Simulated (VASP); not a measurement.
**A VASP 6.6.1 single-point calculation on LaSb**

INCAR

```
SIGMA = 0.02
LASPH = .TRUE.
PREC = Accurate
NBANDS = 15
NSW = 0
EDIFF = 1E-7
LCHARG = .FALSE.
ISMEAR = -1
IVDW = 20
ISIF = 2
LWAVE = .FALSE.
NELM = 120
LREAL = .FALSE.
GGA = PE
IBRION = -1
ENCUT = 520
```

KPOINTS

```
KPOINTS created by Atomic Simulation Environment
0
Gamma
5 5 5
0 0 0
```

POSCAR

```
La Sb
 1.0000000000000000
     0.0000000000000000    3.6369724309000002    3.6369724309000002
     3.7508096679000000    0.0000000000000000    3.6369724309000002
     3.7508096679000000    3.6369724309000002    0.0000000000000000
 La  Sb
   1   1
Cartesian
  0.0000000000000000  0.0000000000000000  0.0000000000000000
  1.8754048339500000  1.8184862154500001  1.8184862154500001
```

The recommended PBE PAW datasets give the neutral cell 16 valence electrons.

Command

```
mpirun -np 1 vasp_std
```

Standard output (part)

```
POSCAR found type information on POSCAR LaSb
 POSCAR found :  2 types and       2 ions
|     EEEEEEE  RRRRRR   RRRRRR   OOOOOOO  RRRRRR      ###     ###     ###     |
|     E        R     R  R     R  O     O  R     R     ###     ###     ###     |
|     E        R     R  R     R  O     O  R     R     ###     ###     ###     |
|     EEEEE    RRRRRR   RRRRRR   O     O  RRRRRR       #       #       #      |
|     E        R    R   R    R   O     O  R    R      ###     ###     ###     |
|     EEEEEEE  R     R  R     R  OOOOOOO  R     R     ###     ###     ###     |
|     Error: missing parameters C6 for the following elements: La.            |
|     Use flag VDW_C6 or VDW_C6au to define C6 for each atomic type in        |
|     POSCAR!                                                                 |
|       ---->  I REFUSE TO CONTINUE WITH THIS SICK JOB ... BYE!!! <----       |
```

VASP stopped before the first electronic step.

The run took about 0.8 s on one core of a shared host (Intel Xeon Platinum 8488C).
